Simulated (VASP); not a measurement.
# Driving VASP from ASE on LaC2

Do ASE scripts that read LaC2 from different structure formats give one answer, and do several routes find one equilibrium volume? All runs use PBEsol. Left out of this account: 1 further run (fields: a reference on another mesh). The start is a cell from a database of measured crystal structures.

Method: PBEsol; plane waves and PAW (La, C), in VASP 6.6.1.

## 1. The structure

The structure is tetragonal, space group I4/mmm (No. 139). The conventional cell has a = 3.934 Å, b = 3.934 Å, c = 6.572 Å, α = 90.00°, β = 90.00°, γ = 90.00°. La has 10 C at 2.65 to 2.85 Å nearest. Nearest to C lie 1 C at 1.27 Å and 5 La at 2.65 to 2.85 Å. Farther neighbours are not listed.

As a file:

```cif
data_structure
_symmetry_space_group_name_H-M 'P 1'
_symmetry_Int_Tables_number 1
_cell_length_a 4.3053
_cell_length_b 4.3053
_cell_length_c 4.3053
_cell_angle_alpha 125.629
_cell_angle_beta 125.629
_cell_angle_gamma 80.499
_cell_volume 50.86
loop_
_atom_site_label
_atom_site_type_symbol
_atom_site_fract_x
_atom_site_fract_y
_atom_site_fract_z
_atom_site_occupancy
La1 La 0.00000 0.00000 0.00000 1
C2 C 0.40300 0.40300 0.00000 1
C3 C 0.59700 0.59700 0.00000 1
```

## 2. A single point (PBEsol, through ASE)

A single point through ASE, with the structure typed into the script.

Input file run.py:

```python
import numpy as np
from ase.calculators.vasp import Vasp
from ase import Atoms
from ase.dft.bandgap import bandgap

atoms = Atoms(['La', 'C', 'C'],
              cell=[[-1.967, 1.967, 3.286], [1.967, -1.967, 3.286], [1.967, 1.967, -3.286]],
              scaled_positions=[[0.0, 0.0, 0.0], [0.403, 0.403, 0.0], [0.597, 0.597, 0.0]],
              pbc=True)

calc = Vasp(
    xc='pbesol',
    pp='PBE',
    prec='Accurate',
    encut=520,
    ediff=1e-06,
    nelm=100,
    ismear=-1,
    sigma=0.05,
    lreal=False,
    algo='Normal',
    nbands=15,
    lasph=True,
    lorbit=11,
    lwave=False,
    lcharg=False,
    kpar=4,
    isif=2,
    pp_version='64',
    setups={'La': '', 'C': ''},
    kpts=(11, 11, 11),
    gamma=True,
    txt='vasp.out',
)
atoms.calc = calc

print("energy (eV):", round(atoms.get_potential_energy(), 6))
print("Fermi level (eV):", round(calc.get_fermi_level(), 4))
print("forces (eV/A):")
print(np.round(atoms.get_forces(), 4))
print("stress (GPa, Voigt, tension positive):", np.round(atoms.get_stress() * 160.21766, 3))
gap, p1, p2 = bandgap(calc, direct=False)
print("gap on the mesh (eV):", round(gap, 4))
```

Potentials, in the order of the species: La and C (PBE family, release 64).

Run with:

```bash
$ export ASE_VASP_COMMAND="mpirun -np 4 vasp_std"
$ python run.py
```

The log of the run:

```text
energy (eV): -24.998397
Fermi level (eV): 7.2559
forces (eV/A):
[[-0.     -0.      0.    ]
 [ 0.      0.     -1.4465]
 [-0.     -0.      1.4465]]
stress (GPa, Voigt, tension positive): [ 2.619  2.619 -2.175  0.    -0.    -0.   ]
gap on the mesh (eV): 0.0
```

Wall time 41 s (4 MPI ranks of AMD EPYC 7R43, shared host); peak memory 0.96 GiB.

The logs omit lines about the potential files and the build; timing stands in the text.

ASE turned this into the INCAR:

```
ENCUT = 520.000000
SIGMA = 0.050000
EDIFF = 1.00e-06
ALGO = Normal
GGA = PS
PREC = Accurate
ISIF = 2
ISMEAR = -1
KPAR = 4
LORBIT = 11
NBANDS = 15
NELM = 100
LASPH = .TRUE.
LCHARG = .FALSE.
LWAVE = .FALSE.
LREAL = .FALSE.
```

The KPOINTS that ASE wrote:

```
KPOINTS created by Atomic Simulation Environment
0
Gamma
11 11 11
0 0 0
```

vasp.out:

```text
[banner, memory and clock lines left out]
running    4 mpi-ranks, on    1 nodes
 distrk:  each k-point on    1 cores,    4 groups
 distr:  one band on    1 cores,    1 groups

 POSCAR found type information on POSCAR LaC
 POSCAR found :  2 types and       3 ions
|                                                                             |
|               ----> ADVICE to this user running VASP <----                  |
|                                                                             |
|     You enforced a specific xc type in the INCAR file but a different       |
|     [... a line on the potential file left out ...]
|     I HOPE YOU KNOW WHAT YOU ARE DOING!                                     |
|                                                                             |

 LDA part: xc-table for (Slater+PW92), standard interpolation
 POSCAR, INCAR and KPOINTS ok, starting setup
 FFT: planning ... GRIDC
 FFT: planning ... GRID_SOFT
 FFT: planning ... GRID
 WAVECAR not read
 entering main loop
       N       E                     dE             d eps       ncg     rms          rms(c)
DAV:   1     0.160302575521E+03    0.16030E+03   -0.71358E+03  3828   0.168E+03
DAV:   2    -0.246159705460E+01   -0.16276E+03   -0.15619E+03  5419   0.255E+02
DAV:   3    -0.264474365847E+02   -0.23986E+02   -0.22574E+02  6273   0.124E+02
DAV:   4    -0.275520661040E+02   -0.11046E+01   -0.10987E+01  5931   0.271E+01
DAV:   5    -0.276233495715E+02   -0.71283E-01   -0.71182E-01  5899   0.597E+00    0.825E+00
DAV:   6    -0.250816766828E+02    0.25417E+01   -0.99740E+00  5919   0.185E+01    0.383E+00
DAV:   7    -0.250184100047E+02    0.63267E-01   -0.11118E+00  6020   0.682E+00    0.205E+00
DAV:   8    -0.250066298963E+02    0.11780E-01   -0.22395E-01  6738   0.462E+00    0.468E-01
DAV:   9    -0.250020308669E+02    0.45990E-02   -0.35629E-02  6575   0.148E+00    0.165E-01
DAV:  10    -0.250023824043E+02   -0.35154E-03   -0.36736E-03  6005   0.598E-01    0.611E-02
DAV:  11    -0.250025220164E+02   -0.13961E-03   -0.41418E-04  6189   0.151E-01    0.386E-02
DAV:  12    -0.250025750832E+02   -0.53067E-04   -0.25888E-04  5959   0.125E-01    0.130E-02
DAV:  13    -0.250025815185E+02   -0.64353E-05   -0.41842E-05  6700   0.478E-02    0.627E-03
DAV:  14    -0.250025819756E+02   -0.45713E-06   -0.75114E-06  5808   0.192E-02
   1 F= -.25002582E+02 E0= -.24998397E+02  d E =-.836951E-02
```

OUTCAR, selected parts (step 2):

```text
ion  position               nearest neighbor table
   1  0.000  0.000  0.000-   2 2.65   3 2.65   3 2.85   2 2.85   3 2.85   3 2.85   3 2.85   2 2.85
                             2 2.85   2 2.85
   2  0.403  0.403  0.000-   3 1.27   1 2.65   1 2.85   1 2.85   1 2.85   1 2.85
   3  0.597  0.597  0.000-   2 1.27   1 2.65   1 2.85   1 2.85   1 2.85   1 2.85

  LATTYP: Found a body centered tetragonal cell.
 ALAT       =     3.9340000000
 C/A-ratio  =     1.6705643111

 Subroutine GETGRP returns: Found 16 space group operations
 (whereof 16 operations were pure point group operations)

The static configuration has the point symmetry D_4h.

 Found    126 irreducible k-points:

   k-points           NKPTS =    126   k-points in BZ     NKDIM =    126   number of bands    NBANDS=     15

   dimension x,y,z NGX =    32 NGY =   32 NGZ =   32
   dimension x,y,z NGXF=    64 NGYF=   64 NGZF=   64

   ENCUT  =  520.0 eV  38.22 Ry    6.18 a.u.   8.01  8.01  8.01*2*pi/ulx,y,z

   NELECT =      19.0000    total number of electrons

 k-points in reciprocal lattice and weights: KPOINTS created by Atomic Simulation Env
   0.00000000  0.00000000  0.00000000       0.001
   0.09090909  0.00000000 -0.00000000       0.006
   0.18181818 -0.00000000  0.00000000       0.006
   0.27272727 -0.00000000  0.00000000       0.006
   0.36363636  0.00000000 -0.00000000       0.006
   0.45454545  0.00000000 -0.00000000       0.006
   0.09090909  0.09090909  0.00000000       0.006
   0.18181818  0.09090909 -0.00000000       0.012
   0.27272727  0.09090909 -0.00000000       0.012
[...]
-0.45454545  0.45454545  0.45454545       0.003
  -0.45454545 -0.45454545  0.45454545       0.002

 average (electrostatic) potential at core
       1 -96.5205       2 -47.4273       3 -47.4273

 E-fermi :   7.2559

 k-point     1 :       0.0000    0.0000    0.0000
  band No.  band energies     occupation
    ...
      7       2.4012      2.00000
      8       3.9343      2.00000
      9       3.9343      2.00000
     10       7.1587      1.74960
     11       7.1587      1.74960
     12       7.7131      0.00021
     13       9.1887      0.00000
     14       9.8120      0.00000
     15       9.8283      0.00000

 k-point     2 :       0.0909    0.0000   -0.0000
  band No.  band energies     occupation
    ...
      7       2.8591      2.00000
      8       3.7949      2.00000
      9       3.7989      2.00000
     10       7.1825      1.62559
     11       7.2718      0.84249
     12       7.8367      0.00002
     13       9.2952      0.00000
     14       9.8321      0.00000
     15       9.8359      0.00000

 k-point     3 :       0.1818   -0.0000    0.0000
  band No.  band energies     occupation
    ...
      6       1.4848      2.00000
      7       3.0869      2.00000
      8       3.4581      2.00000
      9       3.7211      2.00000
     10       7.2951      0.62692
     11       7.5875      0.00263
     12       8.1984      0.00000
     13       9.5067      0.00000
     14       9.8081      0.00000
     15       9.8518      0.00000

  Total       -0.8312619     -0.8312619      0.6902332      0.0000000      0.0000000      0.0000000
  in kB      -26.1885932    -26.1885932     21.7455381      0.0000000      0.0000000      0.0000000
  external PRESSURE =     -10.2105494 kB  Pullay stress =       0.0000000 kB

  energy-cutoff  :      520.00
  volume of cell :       50.86
      direct lattice vectors                 reciprocal lattice vectors
    -1.967000000  1.967000000  3.286000000     0.000000000  0.254194204  0.152160682
     1.967000000 -1.967000000  3.286000000     0.254194204  0.000000000  0.152160682
     1.967000000  1.967000000 -3.286000000     0.254194204  0.254194204  0.000000000

 POSITION                                       TOTAL-FORCE (eV/Angst)
 -----------------------------------------------------------------------------------
      0.00000      0.00000      0.00000        -0.000000     -0.000000      0.000000
      0.00000      0.00000      2.64852         0.000000      0.000000     -1.446504
      0.00000      0.00000      3.92348        -0.000000     -0.000000      1.446504
 -----------------------------------------------------------------------------------
    total drift:                               -0.000000     -0.000000     -0.000000

  FREE ENERGIE OF THE ION-ELECTRON SYSTEM (eV)
  ---------------------------------------------------
  free  energy   TOTEN  =       -25.0025819756 eV

  energy  without entropy=      -24.9942124643  energy(sigma->0) =      -24.99839722

 total charge
# of ion       s       p       d       f       tot
--------------------------------------------------
    1        2.023   5.666   0.651   0.157   8.497
    2        0.919   1.585   0.000   0.000   2.504
    3        0.919   1.585   0.000   0.000   2.504
--------------------------------------------------
tot          3.861   8.836   0.651   0.157  13.505

[... 3 further parts left out ...]
```

This run has no spin polarisation. Its electron count is odd, so without a moment it is a metal by construction. The PAW data sets were made with PBE, which is usual practice but a small mismatch for other functionals.

This step gave:

| Item | Value |
| --- | --- |
| SCF cycles | 14 |
| electrons | 19 |
| bands | 15 |
| irreducible k-points | 126 |
| symmetry operations | 16 |
| free energy (TOTEN) | -25.00 eV |
| energy at zero smearing | -25.00 eV |
| Fermi energy | 7.256 eV |
| pressure | -1.021 GPa |
| metallic | yes |

Force by atom:

```csv
atom,x (eV/Å),y (eV/Å),z (eV/Å),size
La1,0.00,0.00,0.00,0.00
C2,0.00,0.00,-1.45,1.45
C3,0.00,0.00,1.45,1.45
```

The pressure is -1.02 GPa and the largest force 1.447 eV/Å, so the cell is not at a minimum at these settings.

## 3. Total energy, forces and stress (PBEsol, through ASE)

System of this step: LaC2. It takes space group I4/mmm (No. 139, tetragonal). Conventional cell: a = 3.934 Å, b = 3.934 Å, c = 6.572 Å, α = 90.00°, β = 90.00°, γ = 90.00°. Nearest to La lie 10 C at 2.65 to 2.85 Å. Nearest to C lie 1 C at 1.27 Å and 5 La at 2.65 to 2.85 Å. Farther neighbours are not listed.

The single point through ASE, with the structure read from a CIF with its space group. The file expands to the conventional cell of 6 atoms, on a 5×5×3 mesh.

run.py: that of step 2 with these lines changed.

```diff
@@ -2,9 +2,6 @@
 from ase.calculators.vasp import Vasp
-from ase import Atoms
+from ase.io import read
 from ase.dft.bandgap import bandgap
 
-atoms = Atoms(['La', 'C', 'C'],
-              cell=[[-1.967, 1.967, 3.286], [1.967, -1.967, 3.286], [1.967, 1.967, -3.286]],
-              scaled_positions=[[0.0, 0.0, 0.0], [0.403, 0.403, 0.0], [0.597, 0.597, 0.0]],
-              pbc=True)
+atoms = read('LaC2.cif')
 
@@ -21,3 +18,3 @@
     algo='Normal',
-    nbands=15,
+    nbands=25,
     lasph=True,
@@ -30,3 +27,3 @@
     setups={'La': '', 'C': ''},
-    kpts=(11, 11, 11),
+    kpts=(5, 5, 3),
     gamma=True,
```

Input file LaC2.cif:

```cif
data_LaC2
_cell_length_a 3.93400000
_cell_length_b 3.93400000
_cell_length_c 6.57200000
_cell_angle_alpha 90.00000000
_cell_angle_beta 90.00000000
_cell_angle_gamma 90.00000000
_space_group_name_H-M_alt 'I4/mmm'
_space_group_name_Hall '-I 4 2'
_space_group_IT_number 139
loop_
_space_group_symop_operation_xyz
'x,y,z'
'-x,-y,-z'
'-y,x,z'
'y,-x,-z'
'-x,-y,z'
'x,y,-z'
'y,-x,z'
'-y,x,-z'
'x,-y,-z'
'-x,y,z'
'-y,-x,-z'
'y,x,z'
'-x,y,-z'
'x,-y,z'
'y,x,-z'
'-y,-x,z'
'x+1/2,y+1/2,z+1/2'
'-x+1/2,-y+1/2,-z+1/2'
'-y+1/2,x+1/2,z+1/2'
'y+1/2,-x+1/2,-z+1/2'
'-x+1/2,-y+1/2,z+1/2'
'x+1/2,y+1/2,-z+1/2'
'y+1/2,-x+1/2,z+1/2'
'-y+1/2,x+1/2,-z+1/2'
'x+1/2,-y+1/2,-z+1/2'
'-x+1/2,y+1/2,z+1/2'
'-y+1/2,-x+1/2,-z+1/2'
'y+1/2,x+1/2,z+1/2'
'-x+1/2,y+1/2,-z+1/2'
'x+1/2,-y+1/2,z+1/2'
'y+1/2,x+1/2,-z+1/2'
'-y+1/2,-x+1/2,z+1/2'
loop_
_atom_site_label
_atom_site_type_symbol
_atom_site_symmetry_multiplicity
_atom_site_Wyckoff_symbol
_atom_site_fract_x
_atom_site_fract_y
_atom_site_fract_z
_atom_site_occupancy
La1 La 2 a 0.0000000000 0.0000000000 0.0000000000 1
C1 C 4 e 0.0000000000 0.0000000000 0.4030000000 1
```

The log of the run:

```text
energy (eV): -50.027127
Fermi level (eV): 7.1679
forces (eV/A):
[[ 0.     -0.     -0.    ]
 [-0.     -0.     -0.    ]
 [ 0.      0.     -1.5454]
 [-0.      0.      1.5454]
 [-0.      0.     -1.5454]
 [ 0.     -0.      1.5454]]
stress (GPa, Voigt, tension positive): [ 2.903  2.903 -2.632  0.    -0.    -0.   ]
gap on the mesh (eV): 0.0
```

Run time: 20 s. Hardware: 4 MPI ranks; peak memory 0.73 GiB; 72 s of CPU time.

ASE turned this into the INCAR:

```
ENCUT = 520.000000
SIGMA = 0.050000
EDIFF = 1.00e-06
ALGO = Normal
GGA = PS
PREC = Accurate
ISIF = 2
ISMEAR = -1
KPAR = 4
LORBIT = 11
NBANDS = 25
NELM = 100
LASPH = .TRUE.
LCHARG = .FALSE.
LWAVE = .FALSE.
LREAL = .FALSE.
```

ASE turned this into the KPOINTS:

```
KPOINTS created by Atomic Simulation Environment
0
Gamma
5 5 3
0 0 0
```

vasp.out:

```text
[banner, memory and clock lines left out]
running    4 mpi-ranks, on    1 nodes
 distrk:  each k-point on    1 cores,    4 groups
 distr:  one band on    1 cores,    1 groups

 POSCAR found type information on POSCAR LaC
 POSCAR found :  2 types and       6 ions
 [... a notice as in an earlier step ...]

 LDA part: xc-table for (Slater+PW92), standard interpolation
 POSCAR, INCAR and KPOINTS ok, starting setup
 FFT: planning ... GRIDC
 FFT: planning ... GRID_SOFT
 FFT: planning ... GRID
 WAVECAR not read
 entering main loop
       N       E                     dE             d eps       ncg     rms          rms(c)
DAV:   1     0.406218485886E+03    0.40622E+03   -0.14042E+04   600   0.207E+03
DAV:   2     0.435855632619E+02   -0.36263E+03   -0.35515E+03   872   0.356E+02
DAV:   3    -0.456592011615E+02   -0.89245E+02   -0.87949E+02  1097   0.183E+02
DAV:   4    -0.547718390787E+02   -0.91126E+01   -0.90831E+01  1085   0.634E+01
DAV:   5    -0.552202051446E+02   -0.44837E+00   -0.44806E+00  1040   0.150E+01    0.117E+01
DAV:   6    -0.501301788651E+02    0.50900E+01   -0.20108E+01   936   0.236E+01    0.557E+00
DAV:   7    -0.500589288468E+02    0.71250E-01   -0.34015E+00  1015   0.116E+01    0.282E+00
DAV:   8    -0.500483820276E+02    0.10547E-01   -0.71584E-01  1071   0.735E+00    0.827E-01
DAV:   9    -0.500309646966E+02    0.17417E-01   -0.14595E-01  1040   0.263E+00    0.194E-01
DAV:  10    -0.500318661647E+02   -0.90147E-03   -0.14264E-02  1056   0.969E-01    0.783E-02
DAV:  11    -0.500320552001E+02   -0.18904E-03   -0.12228E-03  1056   0.258E-01    0.409E-02
DAV:  12    -0.500320728669E+02   -0.17667E-04   -0.36901E-04  1120   0.147E-01    0.142E-02
DAV:  13    -0.500320708886E+02    0.19783E-05   -0.48399E-05  1040   0.518E-02    0.502E-03
DAV:  14    -0.500320711853E+02   -0.29664E-06   -0.67097E-06   968   0.223E-02
   1 F= -.50032071E+02 E0= -.50027127E+02  d E =-.988802E-02
```

From OUTCAR (step 3):

```text
  LATTYP: Found a simple tetragonal cell.
 ALAT       =     3.9340000000
 C/A-ratio  =     1.6705643111

The static configuration has the point symmetry D_4h.

 Found     12 irreducible k-points:

   k-points           NKPTS =     12   k-points in BZ     NKDIM =     12   number of bands    NBANDS=     25

   dimension x,y,z NGX =    30 NGY =   30 NGZ =   50
   dimension x,y,z NGXF=    60 NGYF=   60 NGZF=  100

   ENCUT  =  520.0 eV  38.22 Ry    6.18 a.u.   7.31  7.31 12.22*2*pi/ulx,y,z

   NELECT =      38.0000    total number of electrons

 E-fermi :   7.1679

 k-point     1 :       0.0000    0.0000    0.0000
  band No.  band energies     occupation
    ...
     17       3.9434      2.00000
     18       4.5432      2.00000
     19       6.4463      2.00000
     20       7.1670      1.00912
     21       7.1670      1.00912
     22       7.7017      0.00005
     23       9.1834      0.00000
     24       9.6115      0.00000
     25       9.6534      0.00000

 k-point     2 :       0.2000    0.0000    0.0000
  band No.  band energies     occupation
    ...
     15       3.3266      2.00000
     16       3.4215      2.00000
     17       3.4927      2.00000
     18       4.4424      2.00000
     19       7.1017      1.58006
     20       7.3450      0.05625
     21       7.4234      0.01201
     22       8.3966      0.00000
     23       9.3456      0.00000
     24       9.4121      0.00000
    ...

  Total       -1.8428391     -1.8428391      1.6707426      0.0000000      0.0000000      0.0000000
  in kB      -29.0289768    -29.0289768     26.3180599      0.0000000      0.0000000      0.0000000
  external PRESSURE =     -10.5799646 kB  Pullay stress =       0.0000000 kB

  energy-cutoff  :      520.00
  volume of cell :      101.71
      direct lattice vectors                 reciprocal lattice vectors
     3.934000000  0.000000000  0.000000000     0.254194204  0.000000000  0.000000000
     0.000000000  3.934000000  0.000000000     0.000000000  0.254194204  0.000000000
     0.000000000  0.000000000  6.572000000     0.000000000  0.000000000  0.152160682

 POSITION                                       TOTAL-FORCE (eV/Angst)
 -----------------------------------------------------------------------------------
      0.00000      0.00000      0.00000         0.000000     -0.000000     -0.000000
      1.96700      1.96700      3.28600        -0.000000     -0.000000     -0.000000
      0.00000      0.00000      2.64852         0.000000      0.000000     -1.545447
      0.00000      0.00000      3.92348        -0.000000      0.000000      1.545447
      1.96700      1.96700      5.93452        -0.000000      0.000000     -1.545447
      1.96700      1.96700      0.63748         0.000000     -0.000000      1.545447
 -----------------------------------------------------------------------------------
    total drift:                                0.000000      0.000000      0.000000

  FREE ENERGIE OF THE ION-ELECTRON SYSTEM (eV)
  ---------------------------------------------------
  free  energy   TOTEN  =       -50.0320711853 eV

  energy  without entropy=      -50.0221831603  energy(sigma->0) =      -50.02712717

 total charge
# of ion       s       p       d       f       tot
--------------------------------------------------
    1        2.023   5.666   0.644   0.161   8.494
    2        2.023   5.666   0.644   0.161   8.494
    3        0.919   1.586   0.000   0.000   2.505
    4        0.919   1.586   0.000   0.000   2.505
    5        0.919   1.586   0.000   0.000   2.505
    6        0.919   1.586   0.000   0.000   2.505
--------------------------------------------------
tot          7.722  17.677   1.287   0.321  27.007

[... 1 part as in an earlier step ...]

[... 7 further parts left out ...]
```

The k-mesh is coarse for a metal.

Numbers from this step:

| Item | Value |
| --- | --- |
| electrons | 38 |
| bands | 25 |
| irreducible k-points | 12 |
| free energy (TOTEN) | -50.0321 eV |
| energy at zero smearing | -50.0271 eV |
| Fermi energy | 7.168 eV |
| pressure | -1.058 GPa |

Force by atom:

```csv
atom,x (eV/Å),y (eV/Å),z (eV/Å),size
La1,0.00,0.00,0.00,0.00
La2,0.00,0.00,0.00,0.00
C3,0.00,0.00,-1.55,1.55
C4,0.00,0.00,1.55,1.55
C5,0.00,0.00,-1.55,1.55
C6,0.00,0.00,1.55,1.55
```

The energy lies -5.06 meV an atom from the first script, since this cell and mesh sample the zone at other points.

(Part 1 of 3 ends here.)

[Lines on the potential files, build, host, timing and source positions are cut from VASP's logs without a mark.]

[Logs are printed without paths, hosts, clocks, repeated set-up lines and the standing remarks that a program may print on its own settings, such as how far it seeks lower states.]

[Hosts, paths, dates, database ids (printed as entryN), source tags and the programs' standing remarks are cut or masked in the printed files.]

[A measured line is paired with the nearest computed mode of its activity, which favours agreement.]

[In band tables of VASP the shares of atoms and orbitals are scaled to a sum of 1 inside the atoms' spheres.]
